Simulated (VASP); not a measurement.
A run of VASP 6.6.1 is set up as follows.

INCAR

```
SYSTEM = Si5Br
PREC     = Accurate       ! precision mode
ENCUT    = 520            ! plane-wave cutoff, eV
EDIFF    = 1E-6           ! SCF threshold, eV
ISMEAR   = 0              ! smearing method
SIGMA    = 0.03           ! smearing width, eV
LREAL    = .False.        ! projectors in reciprocal space
LASPH    = .True.         ! aspherical terms in the spheres
NELM     = 100            ! most SCF steps
ALGO     = Fast           ! electronic algorithm
ISIF     = 2              ! what is computed and relaxed
LWAVE    = .False.        ! write WAVECAR
LCHARG   = .True.         ! write CHGCAR
LDIPOL   = .True.       
IDIPOL   = 3            
DIPOL    = 0.5 0.5 0.500
GGA      = PE             ! functional
IVDW     = 12             ! dispersion correction
LVHAR    = .True.       
LVACPOTAV= .True.       
KPAR     = 4
```

The input KPOINTS:

```
Automatic mesh
0
Gamma
  8 8 1
  0 0 0
```

Contents of POSCAR:

```
Si5Br                                   
1.0
    3.8324339100      0.0000000000      0.0000000000
   -1.9162169100      3.3189851700      0.0000000000
    0.0000000000      0.0000000000     31.7989309200
  Si              Br            
    10     2
Direct
     0.0000000000000000    0.0000000000000000    0.2909751537853748
     0.6666669999999968    0.3333330000000032    0.3151775989700401
     0.6666669999999968    0.3333330000000032    0.3891189658378069
     0.3333330000000032    0.6666669999999968    0.4138268143696520
     0.3333330000000032    0.6666669999999968    0.4876866785289480
     0.0000000000000000    0.0000000000000000    0.5123164514710552
     0.0000000000000000    1.0000000000000000    0.5861731856303479
     0.6666669999999968    0.3333330000000032    0.6108810341621932
     0.6666669999999968    0.3333330000000032    0.6848224010299599
     0.3333330000000032    0.6666669999999968    0.7090248462146252
     0.3333330000000032    0.6666669999999968    0.7793313490432727
     0.0000000000000000    1.0000000000000000    0.2206686509567273
```

Potentials or basis: VASP PAW PBE potentials, release 64 (Si, Br).

Launch:

```sh
$ cat potpaw_PBE.64/Si/POTCAR potpaw_PBE.64/Br/POTCAR > POTCAR
$ mpirun -np 4 vasp_std > vasp.out
```

(1) Estimate the dispersion energy per atom.

(2) Estimate the ionisation potential of the upper face.

(3) Predict the largest force.

Results:

(1) -0.281 eV.

(2) 5.30 eV.

(3) 0.009 eV/Å.

The VASP run behind this took 1.9 min (wall time) on 4 MPI ranks of Intel Xeon Platinum 8259CL (Skylake/Cascade Lake). The host was shared, so the time is rough.
